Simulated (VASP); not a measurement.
Given:

```yaml
crystal:
  lattice:
    - [4.18579, 0.00000, 0.00000]
    - [-2.09289, 3.62500, 0.00000]
    - [0.00000, 0.00000, 6.67371]
  atoms:
    - { symbol: Gd, position: [0.00000, 0.00000, 0.00000] }
    - { symbol: Al, position: [0.66667, 0.33333, 0.35852] }
    - { symbol: Al, position: [0.33333, 0.66667, 0.64148] }
    - { symbol: Si, position: [0.66667, 0.33333, 0.73685] }
    - { symbol: Si, position: [0.33333, 0.66667, 0.26315] }
```

Level of theory: PBEsol GGA, VASP's PBE PAW potentials (set 64) (plane waves; VASP). Numerical set-up: 300 eV cut-off, 8×8×5 Γ-centred mesh, Gaussian smearing of 0.14 eV, potentials Gd Al Si.

At this cut-off the stress carries a Pulay error, which pulls relaxed volumes low. The run has a spin-polarised start.

Q: Which forces act on the atoms, in eV/Å?

A: 
| atom | Fx | Fy | Fz |
|---|---|---|---|
| Gd1 | 0.000 | 0.000 | 0.000 |
| Al2 | 0.000 | 0.000 | -0.085 |
| Al3 | 0.000 | 0.000 | 0.085 |
| Si4 | 0.000 | 0.000 | 0.251 |
| Si5 | 0.000 | 0.000 | -0.251 |

Q: Give the stress tensor in GPa (positive for a compressed cell).

A: 
```
-1.27   0.00   0.00
 0.00  -1.27   0.00
 0.00   0.00  -1.60
```
The pressure is its mean diagonal, -1.38 GPa.

The structure comes from a computed database's Al2GdSi2 entry (P-3m1); how it stands against other phases isn't given here. The cell was not relaxed at this level.
